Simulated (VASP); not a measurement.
VASP runs on HfS2 (space group P-3m1) share one base input (HSE06 screened hybrid, plane waves, VASP's PBE PAW potentials (set 64)) and change the settings named in each case.

POSCAR:
```
HfS2
1
    3.6662300000     0.0000000000     0.0000000000
   -1.8331150000     3.1750480000     0.0000000000
    0.0000000000     0.0000000000     6.0997660000
Hf S
1 2
Direct
  0.0000000000   0.0000000000   0.0000000000
  0.6666670000   0.3333330000   0.7639500000
  0.3333330000   0.6666670000   0.2360500000
```

KPOINTS:
```
Automatic
0
gamma
  7 7 4
```

INCAR:
```
! general
SYSTEM    =  HfS2
PREC      =  Accurate
ENCUT     =  300
LREAL     =  .FALSE.
LASPH     =  .TRUE.
ISYM      =  3

! electronic loop
EDIFF     =  1E-6
NELM      =  100
ALGO      =  Normal
LMAXMIX   =  6

! smearing
ISMEAR    =  0
SIGMA     =  0.01

! functional
GGA       =  PE
LHFCALC   =  .TRUE.
AEXX      =  0.25
HFSCREEN  =  0.2
PRECFOCK  =  Fast

! ions
ISIF      =  2

! output
LWAVE     =  .FALSE.
LCHARG    =  .FALSE.
```

POTCAR, in this order: Hf_pv S (PBE.64 set). Program: vasp_std.

```json
[
 {"change": "base run", "E(σ→0) (eV/atom)": "-9.0030", "pressure (GPa)": "-2.58"},
 {"change": "AEXX removed, HFSCREEN removed, ISYM removed, LHFCALC removed, PRECFOCK removed", "E(σ→0) (eV/atom)": "-7.6332", "pressure (GPa)": "-0.97"},
 {"change": "HFRCUT = -1, HFSCREEN removed", "E(σ→0) (eV/atom)": "-9.6710", "pressure (GPa)": "-2.61"},
 {"change": "KPOINTS 4×4×2 Γ-centred mesh", "E(σ→0) (eV/atom)": "-8.9841", "pressure (GPa)": "-2.29"},
 {"change": "KPOINTS 5×5×3 Γ-centred mesh", "E(σ→0) (eV/atom)": "-8.9973", "pressure (GPa)": "-2.46"},
 {"change": "KPOINTS 6×6×3 Γ-centred mesh", "E(σ→0) (eV/atom)": "-9.0015", "pressure (GPa)": "?"},
 {"change": "ENCUT = 345", "E(σ→0) (eV/atom)": "-9.0047", "pressure (GPa)": "-2.35"},
 {"change": "ENCUT = 210", "E(σ→0) (eV/atom)": "-8.9789", "pressure (GPa)": "-6.07"},
 {"change": "KPOINTS 5×5×3 Γ-centred mesh", "E(σ→0) (eV/atom)": "-8.9973", "pressure (GPa)": "-2.46"},
 {"change": "EDIFF = 1E-10", "E(σ→0) (eV/atom)": "-9.0030", "pressure (GPa)": "-2.58"}
]
```

### Question
What belongs in the gaps?

### Answer

- KPOINTS 6×6×3 Γ-centred mesh, pressure (GPa): -2.54

Energies of different potentials or functionals have different zeros.  Unless said otherwise, spin-orbit coupling is left out, though it shifts the bands of the heavy elements here. The base run's pressure lies -0.23 GPa from that at 345 eV (Pulay error).

Left out are runs that ran out of time, are held back, or changed the cell or the kind of run, fixed moments of cells without a moment, rows past the twelfth, gaps on odd meshes, pressures of charged cells and columns that move by less than the noise.

The structure comes from a computed database's HfS2 entry; how it stands against other phases isn't given here. The cell was not relaxed at this level, its lattice was scaled by up to 2.5 %.
